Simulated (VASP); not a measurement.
Level of theory: SCAN meta-GGA, VASP's PBE PAW potentials (set 64) (plane waves; VASP 6.6.1).

The input files of a VASP run:

KPOINTS:
```
Automatic mesh
0
Gamma
7 7 7
0 0 0
```

File POSCAR:
```
NaBr
1
    0.0000000000     2.9850000000     2.9850000000
    2.9850000000     0.0000000000     2.9850000000
    2.9850000000     2.9850000000     0.0000000000
Na Br
1 1
Direct
  0.0000000000   0.0000000000   0.0000000000
  0.5000000000   0.5000000000   0.5000000000
```

INCAR:
```
SYSTEM = NaBr
PREC = Accurate
ENCUT = 520
EDIFF = 1E-6
NELM = 100
ALGO = Normal
LREAL = .FALSE.
LASPH = .TRUE.
ISMEAR = 0
SIGMA = 0.05
METAGGA = SCAN
LMIXTAU = .TRUE.
LMAXMIX = 4
LWAVE = .FALSE.
LCHARG = .FALSE.
IBRION = 2
ISIF = 3
NSW = 60
EDIFFG = -0.01
```

POTCAR, in this order: Na_pv Br (PBE.64 set). Program: vasp_std.

Energy and stress use the plane-wave basis of the starting cell.

What does the run give for the energy per atom (σ→0), volume per atom, band gap (on the k-mesh)?

```json
{
 "energy per atom (σ→0)": "-13.576 eV/atom",
 "band gap (on the k-mesh)": "5.03 eV",
 "volume_per_atom": "25.74 Å³/atom"
}
```

OSZICAR:
```
...
DAV:   5    -0.271528615293E+02   -0.16172E-02   -0.24657E-03   440   0.812E-01    0.621E-03
DAV:   6    -0.271528285306E+02    0.32999E-04   -0.58726E-05   440   0.103E-01    0.366E-03
DAV:   7    -0.271528509487E+02   -0.22418E-04   -0.29762E-05   440   0.737E-02    0.204E-03
DAV:   8    -0.271528497017E+02    0.12470E-05   -0.41490E-06   440   0.284E-02    0.105E-03
DAV:   9    -0.271528563656E+02   -0.66638E-05   -0.29588E-06   440   0.270E-02    0.392E-04
DAV:  10    -0.271528528515E+02    0.35141E-05   -0.32109E-07   446   0.825E-03    0.265E-04
DAV:  11    -0.271528534601E+02   -0.60860E-06   -0.53203E-08   229   0.356E-03
   4 F= -.27152853E+02 E0= -.27152853E+02  d E =-.325677E-02
```

The compound is NaBr in the rock salt structure. This run relaxes it. Symmetry was kept, so distortions that lower it aren't found.
